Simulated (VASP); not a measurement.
Method: PBEsol GGA, VASP's PBE PAW potentials (set 64) (plane waves; VASP).

Input for VASP

### INCAR
```
ISIF=3   ! ions, shape and volume
LASPH=.True.
SIGMA=0.05   ! width (eV)
ALGO=Normal   ! blocked Davidson
GGA=PS   ! PBEsol
ENCUT=520   ! plane-wave cut-off (eV)
LCHARG=.False.
EDIFFG=-0.02   ! ionic stop
NELM=100   ! most electronic steps
LWAVE=.False.
IBRION=2   ! conjugate gradients
PREC=Accurate
NSW=60   ! most ionic steps
SYSTEM=KNbO3
LREAL=.False.   ! projection in real space or not
EDIFF=1E-6
ISMEAR=0   ! Gaussian
LMAXMIX=4
```

File KPOINTS:
```
Automatic mesh
0
Gamma
5 5 5
0 0 0
```

### POSCAR
```
KNbO3
1
    3.9497687467     0.0000000000     0.0000000000
    0.0000000000     2.8480334850     2.8573565129
    0.0000000000    -2.8480334850     2.8573565129
K Nb O
1 1 3
Direct
  0.5000000000   0.5119356534   0.5119356534
  0.0000000000   0.9987509610   0.9987509610
  0.0000000000   0.5338682561   0.0291432221
  0.0000000000   0.0291432221   0.5338682561
  0.5000000000   0.0343119074   0.0343119074
```

POTCAR, in this order: K_sv Nb_sv O (PBE.64 set). Program: vasp_std.

Output of the run:

### OSZICAR
```
       N       E                     dE             d eps       ncg     rms          rms(c)
DAV:   1     0.398077738716E+03    0.39808E+03   -0.22551E+04  1296   0.168E+03
DAV:   2    -0.226925147439E+02   -0.42077E+03   -0.41362E+03  1720   0.543E+02
DAV:   3    -0.482564964821E+02   -0.25564E+02   -0.25498E+02  2104   0.122E+02
DAV:   4    -0.491021771145E+02   -0.84568E+00   -0.84509E+00  2064   0.196E+01
DAV:   5    -0.491194816124E+02   -0.17304E-01   -0.17303E-01  2016   0.232E+00    0.193E+01
DAV:   6    -0.409968201406E+02    0.81227E+01   -0.49967E+01  1952   0.507E+01    0.866E+00
DAV:   7    -0.407583638000E+02    0.23846E+00   -0.42142E+00  1872   0.148E+01    0.458E+00
DAV:   8    -0.407364195001E+02    0.21944E-01   -0.50614E-01  2376   0.624E+00    0.115E+00
DAV:   9    -0.407277491362E+02    0.86704E-02   -0.68570E-02  1896   0.233E+00    0.583E-01
DAV:  10    -0.407283568538E+02   -0.60772E-03   -0.13281E-02  1816   0.931E-01    0.816E-02
DAV:  11    -0.407283970165E+02   -0.40163E-04   -0.77402E-04  2224   0.241E-01    0.543E-02
DAV:  12    -0.407284044448E+02   -0.74283E-05   -0.73593E-05  1832   0.607E-02    0.223E-02
DAV:  13    -0.407284195209E+02   -0.15076E-04   -0.35133E-05  1896   0.679E-02    0.138E-02
DAV:  14    -0.407284204476E+02   -0.92673E-06   -0.49468E-06  1704   0.171E-02
   1 F= -.40728420E+02 E0= -.40728420E+02  d E =-.407284E+02
       N       E                     dE             d eps       ncg     rms          rms(c)
DAV:   1    -0.407303987948E+02   -0.19793E-02   -0.17260E-01  1384   0.377E+00    0.275E-01
DAV:   2    -0.407294740190E+02    0.92478E-03   -0.77696E-03  1672   0.795E-01    0.154E-01
DAV:   3    -0.407289682167E+02    0.50580E-03   -0.12156E-03  2072   0.325E-01    0.535E-02
DAV:   4    -0.407289359262E+02    0.32291E-04   -0.24825E-04  1960   0.111E-01    0.235E-02
DAV:   5    -0.407289285289E+02    0.73973E-05   -0.51764E-05  2104   0.536E-02    0.158E-02
DAV:   6    -0.407289272843E+02    0.12446E-05   -0.56542E-06  1736   0.205E-02    0.403E-03
DAV:   7    -0.407289269906E+02    0.29368E-06   -0.13565E-06  1152   0.944E-03
   2 F= -.40728927E+02 E0= -.40728927E+02  d E =-.506543E-03
       N       E                     dE             d eps       ncg     rms          rms(c)
DAV:   1    -0.407289349512E+02   -0.76669E-05   -0.78607E-04  1408   0.254E-01    0.185E-02
DAV:   2    -0.407289307637E+02    0.41876E-05   -0.35362E-05  1664   0.538E-02    0.103E-02
DAV:   3    -0.407289285109E+02    0.22527E-05   -0.52236E-06  1808   0.215E-02    0.356E-03
DAV:   4    -0.407289282316E+02    0.27932E-06   -0.90495E-07  1128   0.758E-03
   3 F= -.40728928E+02 E0= -.40728928E+02  d E =-.507784E-03
       N       E                     dE             d eps       ncg     rms          rms(c)
DAV:   1    -0.407312345656E+02   -0.23061E-02   -0.15796E-01  1608   0.388E+00    0.338E-01
DAV:   2    -0.407296776265E+02    0.15569E-02   -0.10563E-02  1728   0.881E-01    0.152E-01
DAV:   3    -0.407291558004E+02    0.52183E-03   -0.16287E-03  2336   0.375E-01    0.690E-02
DAV:   4    -0.407291582651E+02   -0.24647E-05   -0.18509E-04  2152   0.761E-02    0.449E-02
DAV:   5    -0.407291718479E+02   -0.13583E-04   -0.31323E-05  2384   0.322E-02    0.195E-02
DAV:   6    -0.407291783288E+02   -0.64809E-05   -0.12912E-05  2312   0.231E-02    0.415E-03
DAV:   7    -0.407291787437E+02   -0.41489E-06   -0.15564E-06  1400   0.817E-03
   4 F= -.40729179E+02 E0= -.40729179E+02  d E =-.250512E-03
       N       E                     dE             d eps       ncg     rms          rms(c)
DAV:   1    -0.407291791076E+02   -0.77880E-06   -0.18981E-05  1664   0.425E-02    0.359E-03
DAV:   2    -0.407291789090E+02    0.19859E-06   -0.11685E-06   968   0.993E-03
   5 F= -.40729179E+02 E0= -.40729179E+02  d E =-.250677E-03
       N       E                     dE             d eps       ncg     rms          rms(c)
DAV:   1    -0.407289377237E+02    0.24138E-03   -0.10372E-01  1336   0.286E+00    0.914E-02
DAV:   2    -0.407293165303E+02   -0.37881E-03   -0.53201E-03  1552   0.627E-01    0.526E-02
DAV:   3    -0.407292909545E+02    0.25576E-04   -0.24085E-04  2352   0.120E-01    0.259E-02
DAV:   4    -0.407292856282E+02    0.53263E-05   -0.33027E-05  2392   0.518E-02    0.137E-02
DAV:   5    -0.407292864615E+02   -0.83332E-06   -0.33104E-06  1672   0.146E-02
   6 F= -.40729286E+02 E0= -.40729286E+02  d E =-.107553E-03
```

File OUTCAR:
```
------------------------ aborting loop because EDIFF is reached ----------------------------------------
  FORCE on cell =-STRESS in cart. coord.  units (eV):
  Direction    XX          YY          ZZ          XY          YZ          ZX
  --------------------------------------------------------------------------------------
  Total        0.0338112     -0.0004466     -0.0208677      0.0000000      0.0000000      0.0000000
  in kB        0.8442994     -0.0111517     -0.5210890      0.0000000      0.0000000      0.0000000
  external PRESSURE =       0.1040196 kB  Pullay stress =       0.0000000 kB
  volume of cell :       64.16
      direct lattice vectors                 reciprocal lattice vectors
     3.959705897  0.000000000  0.000000000     0.252544009  0.000000000  0.000000000
     0.000000000  2.841519547  2.851218830     0.000000000  0.175962189  0.175363601
     0.000000000 -2.841519547  2.851218830     0.000000000 -0.175962189  0.175363601
 POSITION                                       TOTAL-FORCE (eV/Angst)
 -----------------------------------------------------------------------------------
      1.97985      0.00000      2.92168         0.000000      0.000000      0.017442
      0.00000      0.00000      0.00232         0.000000      0.000000     -0.016911
      0.00000      1.43223      1.60095         0.000000      0.008453      0.008055
      0.00000     -1.43223      1.60095         0.000000     -0.008453      0.008055
      1.97985      0.00000      0.19247         0.000000      0.000000     -0.016642
 -----------------------------------------------------------------------------------
    total drift:                               -0.000000     -0.000000     -0.000311
  FREE ENERGIE OF THE ION-ELECTRON SYSTEM (eV)
  ---------------------------------------------------
  free  energy   TOTEN  =       -40.7292864615 eV

  energy  without entropy=      -40.7292864615  energy(sigma->0) =      -40.72928646

 reached required accuracy - stopping structural energy minimisation
```
(Selected blocks of OUTCAR.)

File CONTCAR:
```
KNbO3
   1.00000000000000
     3.9597058969880869    0.0000000000000000    0.0000000000000000
     0.0000000000000000    2.8415195466705478    2.8512188300539818
     0.0000000000000000   -2.8415195466705478    2.8512188300539818
  K               Nb              O
     1     1     3
Direct
     0.5000000000000000    0.5123557071276280    0.5123557071276280
     0.0000000000000000    0.0004067890024915    0.0004067890024915
     0.0000000000000000    0.5327666429509744    0.0287288548894307
     0.0000000000000000    0.0287288548894307    0.5327666429509744
     0.5000000000000000    0.0337520060294756    0.0337520060294756
```

The structure comes from a computed database's KNbO3 entry (Amm2); how it stands against other phases isn't given here. This run relaxes it. Symmetry was kept, so distortions that lower it aren't found. The start is the result of an earlier pass.
